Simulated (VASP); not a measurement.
These are RPBE GGA, VASP's PBE PAW potentials (set 64) (plane waves; VASP) values and carry that method's errors.

A VASP calculation is set up with these files.

### KPOINTS
```
Automatic mesh
0
Gamma
13 13 13
0 0 0
```

INCAR:
```
# general
SYSTEM  = NbN
PREC    = Accurate
ENCUT   = 520
LREAL   = F
LASPH   = T

# electronic loop
EDIFF   = 1E-6
NELM    = 100
ALGO    = Normal
LMAXMIX = 4

# smearing
ISMEAR  = 1
SIGMA   = 0.1

# functional
GGA     = RP

# ions
IBRION  = 2
NSW     = 60
ISIF    = 3
EDIFFG  = -0.01

# output
LWAVE   = F
LCHARG  = F
```

### POSCAR
```
NbN
1
    0.0000000000     2.1950000000     2.1950000000
    2.1950000000     0.0000000000     2.1950000000
    2.1950000000     2.1950000000     0.0000000000
Nb N
1 1
Direct
  0.0000000000   0.0000000000   0.0000000000
  0.5000000000   0.5000000000   0.5000000000
```

POTCAR, in this order: Nb_sv N (PBE.64 set). Program: vasp_std.

**Question.** What will the output report for the number of irreducible k-points (NKPTS), largest plane-wave count, number of space-group operations, FFT grid (NGX, NGY, NGZ)?

**Answer.** 
The number of irreducible k-points (NKPTS) is 84 and the largest plane-wave count is 584. The number of space-group operations is 48 and the FFT grid (NGX, NGY, NGZ) is 24 × 24 × 24.

The compound is NbN in the rock salt structure, the cubic δ form, which competes with hexagonal ones. This run relaxes it. Symmetry was kept, so distortions that lower it aren't found. VASP warned that the highest band is occupied, so more bands are needed.
